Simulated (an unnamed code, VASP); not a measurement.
## NaTlP2: VASP beside the unnamed code

```xyz
4
Lattice="1.8302 3.1700 0.0000 -1.8302 3.1700 0.0000 0.0000 -2.1133 6.0096" Properties=species:S:1:pos:R:3 pbc="T T T"
P     0.0000    0.0000    4.5072
P     0.0000    4.2266    1.5024
Na    0.0000    2.1133    3.0048
Tl    0.0000    0.0000    0.0000
```

Alike in both runs: task relaxation of cell and atoms; functional PBE; k mesh 7 × 7 × 7; no spin polarisation.

|  | VASP | unnamed code |
| --- | --- | --- |
| version | VASP 6.6.1 | unnamed code |
| potentials or method | VASP PAW PBE potentials, release 64 (P, Na_pv, Tl_d) | PAW plane waves |
| plane-wave cutoff (eV) | 600 | 420 |
| occupations | fermi-dirac, width 0.1 eV | fermi-dirac |
| valence electrons in the cell | 30 | 32 |

```csv
,VASP,unnamed code,unnamed code less VASP
relaxed volume (Å³/atom),23.26,23.27,+0.009
relaxed cell length with the largest relative difference (Å),8.010,8.030,+0.0201
energy change over the relaxation (meV/atom),-332,-333,-0.7
```

The two sets of potentials don't hold the same shells in valence. The unnamed code warned: «structure_snapped_to_symmetry».

Caveats: the volume moved by over 15 %. The runs have no spin-orbit coupling, so splittings on Tl are missing.

How long it took:

|  | VASP | unnamed code |
| --- | --- | --- |
| wall time | not given | 48 s |
| run on | 1 core | 2 threads |
| processor | Intel Xeon 6975P-C (Granite Rapids) | Arm Neoverse V2 |
| launch command | `mpirun -np 1 vasp_std > vasp.out` | `dft run input.yaml --threads 2 --pin off --max-ram 3584MiB --backend cpu --events-out ev --progress --plain --runs-dir out` |

Each run was timed once on a host shared with other jobs, which can slow it. The unnamed code's time covers its whole relaxation, of 18 steps. The unnamed code was a development build.
